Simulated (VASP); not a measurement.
These are PBE GGA, VASP's PBE PAW potentials (set 64) (plane waves; VASP) values and carry that method's errors.

A VASP calculation is set up with these files.

INCAR:
```
SYSTEM = Ga4AsP3
PREC = Accurate
LREAL = .FALSE.   # projection in real space or not
LMAXMIX = 4   # l cut-off of mixed one-centre charges
SIGMA = 0.05   # width (eV)
ALGO = Normal   # blocked Davidson
LCHARG = .FALSE.
EDIFF = 1E-6   # SCF stop (eV)
ISMEAR = 0   # Gaussian
ENCUT = 400   # plane-wave cut-off (eV)
NELM = 100   # most electronic steps
GGA = PE
LWAVE = .TRUE.
LASPH = .TRUE.   # aspherical one-centre terms
```

**KPOINTS**
```
Automatic mesh
0
Gamma
4 4 4
0 0 0
```

### POSCAR
```
Ga4AsP3
1
    5.5608818531     0.0000000000     0.0000000000
    0.0000000000     5.5608818531     0.0000000000
    0.0000000000     0.0000000000     5.5608818531
Ga P As
4 3 1
Direct
  0.9955788827   0.0044211173   0.0044211173
  0.5044211173   0.4955788827   0.0044211173
  0.5044211173   0.0044211173   0.4955788827
  0.9955788827   0.4955788827   0.4955788827
  0.2500000000   0.2500000000   0.2500000000
  0.7500000000   0.7500000000   0.2500000000
  0.7500000000   0.2500000000   0.7500000000
  0.2500000000   0.7500000000   0.7500000000
```

POTCAR, in this order: Ga_d P As (PBE.64 set). Program: vasp_std.

Output of the run:

OSZICAR:
```
       N       E                     dE             d eps       ncg     rms          rms(c)
DAV:   1     0.569045895290E+03    0.56905E+03   -0.29240E+04   901   0.209E+03
DAV:   2     0.535301406190E+02   -0.51552E+03   -0.50335E+03   948   0.528E+02
DAV:   3    -0.312636903210E+02   -0.84794E+02   -0.82507E+02  1005   0.161E+02
DAV:   4    -0.363564337852E+02   -0.50927E+01   -0.50674E+01  1055   0.398E+01
DAV:   5    -0.365130853306E+02   -0.15665E+00   -0.15649E+00  1178   0.666E+00    0.774E+00
DAV:   6    -0.356544846823E+02    0.85860E+00   -0.19498E+00  1266   0.140E+01    0.462E+00
DAV:   7    -0.355787119464E+02    0.75773E-01   -0.78210E-01  1015   0.346E+00    0.192E+00
DAV:   8    -0.355822345858E+02   -0.35226E-02   -0.14116E-01  1123   0.386E+00    0.248E-01
DAV:   9    -0.355811700887E+02    0.10645E-02   -0.20414E-02  1130   0.189E+00    0.923E-02
DAV:  10    -0.355817219504E+02   -0.55186E-03   -0.29258E-03  1115   0.313E-01    0.594E-02
DAV:  11    -0.355820506841E+02   -0.32873E-03   -0.49635E-04  1130   0.128E-01    0.230E-02
DAV:  12    -0.355820617947E+02   -0.11111E-04   -0.97541E-05  1069   0.888E-02    0.136E-02
DAV:  13    -0.355820697167E+02   -0.79220E-05   -0.26585E-05   882   0.227E-02    0.559E-03
DAV:  14    -0.355820696419E+02    0.74797E-07   -0.25417E-06   767   0.192E-02
   1 F= -.35582070E+02 E0= -.35582070E+02  d E =-.632735E-11
```

**OUTCAR**
```
------------------------ aborting loop because EDIFF is reached ----------------------------------------
  FORCE on cell =-STRESS in cart. coord.  units (eV):
  Direction    XX          YY          ZZ          XY          YZ          ZX
  --------------------------------------------------------------------------------------
  Total       -0.0216965     -0.0216965     -0.0216965      0.0000000      0.0000000      0.0000000
  in kB       -0.2021475     -0.2021475     -0.2021475      0.0000000      0.0000000      0.0000000
  external PRESSURE =      -0.2021475 kB  Pullay stress =       0.0000000 kB
  volume of cell :      171.96
      direct lattice vectors                 reciprocal lattice vectors
     5.560881853  0.000000000  0.000000000     0.179827593  0.000000000  0.000000000
     0.000000000  5.560881853  0.000000000     0.000000000  0.179827593  0.000000000
     0.000000000  0.000000000  5.560881853     0.000000000  0.000000000  0.179827593
 POSITION                                       TOTAL-FORCE (eV/Angst)
 -----------------------------------------------------------------------------------
      5.53630      0.02459      0.02459        -0.006005      0.006005      0.006005
      2.80503      2.75586      0.02459         0.006005     -0.006005      0.006005
      2.80503      0.02459      2.75586         0.006005      0.006005     -0.006005
      5.53630      2.75586      2.75586        -0.006005     -0.006005     -0.006005
      1.39022      1.39022      1.39022        -0.000000      0.000000      0.000000
      4.17066      4.17066      1.39022        -0.000000      0.000000      0.000000
      4.17066      1.39022      4.17066        -0.000000      0.000000      0.000000
      1.39022      4.17066      4.17066        -0.000000      0.000000      0.000000
 -----------------------------------------------------------------------------------
    total drift:                                0.000000      0.000000     -0.000000
  FREE ENERGIE OF THE ION-ELECTRON SYSTEM (eV)
  ---------------------------------------------------
  free  energy   TOTEN  =       -35.5820696419 eV

  energy  without entropy=      -35.5820696419  energy(sigma->0) =      -35.58206964
```
(Selected blocks of OUTCAR.)
